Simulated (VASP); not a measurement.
All values below come from PBEsol GGA, VASP's PBE PAW potentials (set 64) (plane waves; VASP 6.6.1). For the first row: Numerical set-up: 400 eV cut-off, 8×8×8 Γ-centred mesh, tetrahedra with Blöchl corrections, potentials Mg Tl_d.

```
system                          energy (eV/atom)
------------------------------  ----------------
Mg$_{3}$Tl (space group Pm-3m)           -2.0203
Mg (hcp)                                 -1.7234
Tl (hcp)                                 -2.6301
```

The references are the elements' solids at the same level; no temperature or zero-point terms are added.   Spin-orbit coupling is left out, though it can matter for an element as heavy as thallium. The compound was held cubic by symmetry; at this level that cell is elastically unstable against a tetragonal distortion, so its energy isn't that of a stable structure. The hcp cell of thallium, the element's real structure, also comes out elastically unstable at this level, against shear (negative C44), so the reference energy isn't that of a computed minimum either.

Problem. What is the formation energy per atom of Mg$_{3}$Tl?

Solution. The references average (3×(-1.7234) + 1×(-2.6301))/4 = -1.9501 eV, so the formation energy is -2.0203 − (-1.9501) = -0.070 eV/atom.
